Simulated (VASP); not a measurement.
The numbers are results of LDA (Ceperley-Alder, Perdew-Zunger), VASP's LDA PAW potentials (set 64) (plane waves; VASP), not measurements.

VASP ran on this input.

**KPOINTS**
```
Automatic
0
Gamma
  6 6 4
0 0 0
```

### POSCAR
```
HfSeS
1
    3.6184337750    -0.0000000000    -0.0000000000
   -1.8092168875     3.1336558636    -0.0000000000
   -0.0000000000     0.0000000000     5.8203111336
Hf Se S
1 1 1
Direct
  0.0000000000   0.0000000000   0.9870087297
  0.3333330000   0.6666670000   0.2641221398
  0.6666670000   0.3333330000   0.7488591304
```

**INCAR**
```
SYSTEM = HfSeS
PREC = Accurate; ENCUT = 400; LREAL = .FALSE.
LASPH = .TRUE.
EDIFF = 1E-8; NELM = 100; ALGO = Normal
LMAXMIX = 6
ISMEAR = 0; SIGMA = 0.05
IBRION = 1; NSW = 30; ISIF = 2
EDIFFG = -0.001
LWAVE = .FALSE.; LCHARG = .FALSE.
```

POTCAR, in this order: Hf_pv Se S (LDA.64 set). Program: vasp_std.

The run wrote:

**OUTCAR**
```
 ion  position               nearest neighbor table
   1  0.000  0.000  0.987-   3 2.51   3 2.51   3 2.51   2 2.64   2 2.64   2 2.64
   2  0.333  0.667  0.264-   1 2.64   1 2.64   1 2.64
   3  0.667  0.333  0.749-   1 2.51   1 2.51   1 2.51
  LATTYP: Found a hexagonal cell.
 ALAT       =     3.6184337750
 C/A-ratio  =     1.6085166941
 Subroutine PRICEL returns:
 Original cell was already a primitive cell.
 Subroutine GETGRP returns: Found  6 space group operations
The static configuration has the point symmetry C_3v.
The dynamic configuration has the point symmetry C_3v.
 Subroutine INISYM returns: Found  6 space group operations
 Subroutine IBZKPT returns following result:
 Found     24 irreducible k-points:

 Following reciprocal coordinates:
            Coordinates               Weight
  0.000000  0.000000  0.000000      1.000000
  0.166667 -0.000000  0.000000      6.000000
  0.333333 -0.000000  0.000000      6.000000
  0.500000 -0.000000  0.000000      3.000000
  0.166667  0.166667  0.000000      6.000000
  0.333333  0.166667  0.000000     12.000000
  0.333333  0.333333  0.000000      2.000000
...
```

### OSZICAR
```
       N       E                     dE             d eps       ncg     rms          rms(c)
DAV:   1     0.711084292143E+02    0.71108E+02   -0.96135E+03   752   0.106E+03
DAV:   2    -0.214385555706E+02   -0.92547E+02   -0.90472E+02   958   0.221E+02
DAV:   3    -0.253786406712E+02   -0.39401E+01   -0.39108E+01   965   0.425E+01
DAV:   4    -0.254193650839E+02   -0.40724E-01   -0.40711E-01   988   0.499E+00
DAV:   5    -0.254201191744E+02   -0.75409E-03   -0.75399E-03   965   0.593E-01    0.525E+01
DAV:   6    -0.240516955196E+02    0.13684E+01   -0.47828E+00   860   0.107E+01    0.380E+01
DAV:   7    -0.239644435951E+02    0.87252E-01   -0.13875E+00   951   0.745E+00    0.314E+00
DAV:   8    -0.239259847147E+02    0.38459E-01   -0.16258E-01   902   0.272E+00    0.172E+00
DAV:   9    -0.239216957447E+02    0.42890E-02   -0.33473E-02  1014   0.113E+00    0.553E-01
DAV:  10    -0.239218136822E+02   -0.11794E-03   -0.25000E-03   930   0.322E-01    0.208E-01
DAV:  11    -0.239218515258E+02   -0.37844E-04   -0.22803E-04  1007   0.995E-02    0.254E-01
DAV:  12    -0.239218124078E+02    0.39118E-04   -0.14390E-04   937   0.708E-02    0.390E-02
DAV:  13    -0.239218128560E+02   -0.44820E-06   -0.92868E-06   972   0.207E-02    0.688E-03
DAV:  14    -0.239218128204E+02    0.35617E-07   -0.35033E-07   979   0.423E-03    0.311E-03
DAV:  15    -0.239218128181E+02    0.22712E-08   -0.51090E-08   958   0.155E-03
   1 F= -.23921813E+02 E0= -.23921813E+02  d E =-.239218E+02
       N       E                     dE             d eps       ncg     rms          rms(c)
DAV:   1    -0.239218162842E+02   -0.34639E-05   -0.24024E-03   783   0.382E-01    0.534E-02
DAV:   2    -0.239218271232E+02   -0.10839E-04   -0.13183E-04   986   0.864E-02    0.259E-02
DAV:   3    -0.239218267188E+02    0.40441E-06   -0.23790E-06   909   0.130E-02    0.125E-02
DAV:   4    -0.239218265914E+02    0.12736E-06   -0.52505E-07  1021   0.416E-03    0.368E-03
DAV:   5    -0.239218265817E+02    0.97225E-08   -0.48562E-08   845   0.165E-03
   2 F= -.23921827E+02 E0= -.23921827E+02  d E =-.137636E-04
       N       E                     dE             d eps       ncg     rms          rms(c)
DAV:   1    -0.239218272218E+02   -0.63037E-06   -0.12092E-04   769   0.796E-02    0.126E-02
DAV:   2    -0.239218277533E+02   -0.53154E-06   -0.67276E-06   979   0.196E-02    0.664E-03
DAV:   3    -0.239218277300E+02    0.23307E-07   -0.14395E-07   925   0.297E-03    0.271E-03
DAV:   4    -0.239218277259E+02    0.41036E-08   -0.34367E-08   881   0.103E-03
   3 F= -.23921828E+02 E0= -.23921828E+02  d E =-.114422E-05
       N       E                     dE             d eps       ncg     rms          rms(c)
DAV:   1    -0.239218278152E+02   -0.85146E-07   -0.35018E-05   762   0.307E-02    0.755E-03
DAV:   2    -0.239218279441E+02   -0.12892E-06   -0.16392E-06   930   0.750E-03    0.442E-03
DAV:   3    -0.239218279393E+02    0.47887E-08   -0.30875E-08   838   0.119E-03
   4 F= -.23921828E+02 E0= -.23921828E+02  d E =-.213382E-06
```

OUTCAR:
```
------------------------ aborting loop because EDIFF is reached ----------------------------------------
  FORCE on cell =-STRESS in cart. coord.  units (eV):
  Direction    XX          YY          ZZ          XY          YZ          ZX
  --------------------------------------------------------------------------------------
  Total        0.0101596      0.0101596      0.0401041     -0.0000000     -0.0000000     -0.0000000
  in kB        0.2466426      0.2466427      0.9736012     -0.0000000     -0.0000000     -0.0000000
  external PRESSURE =       0.4889622 kB  Pullay stress =       0.0000000 kB
  volume of cell :       66.00
      direct lattice vectors                 reciprocal lattice vectors
     3.618433775  0.000000000  0.000000000     0.276362665  0.159558044  0.000000000
    -1.809216888  3.133655864  0.000000000     0.000000000  0.319116088  0.000000000
     0.000000000  0.000000000  5.820311134     0.000000000  0.000000000  0.171812121
  FREE ENERGIE OF THE ION-ELECTRON SYSTEM (eV)
  ---------------------------------------------------
  free  energy   TOTEN  =       -23.9218279393 eV

  energy  without entropy=      -23.9218279248  energy(sigma->0) =      -23.92182793

 reached required accuracy - stopping structural energy minimisation
```
(Selected blocks of OUTCAR.)

File CONTCAR:
```
HfSeS
   1.00000000000000
     3.6184337750000002    0.0000000000000000    0.0000000000000000
    -1.8092168875000001    3.1336558636000000    0.0000000000000000
     0.0000000000000000    0.0000000000000000    5.8203111335999997
  Hf              Se              S
     1     1     1
Direct
     0.0000000000000000   -0.0000000000000000    0.9871090531391303
     0.3333330000000032    0.6666669999999968    0.2639302153893511
     0.6666669999999968    0.3333330000000032    0.7489507313715207
```

The structure comes from a computed database's HfSeS entry (P3m1); how it stands against other phases isn't given here. This run relaxes the ions in a fixed cell. Symmetry was kept, so distortions that lower it aren't found. The start is the result of an earlier pass.
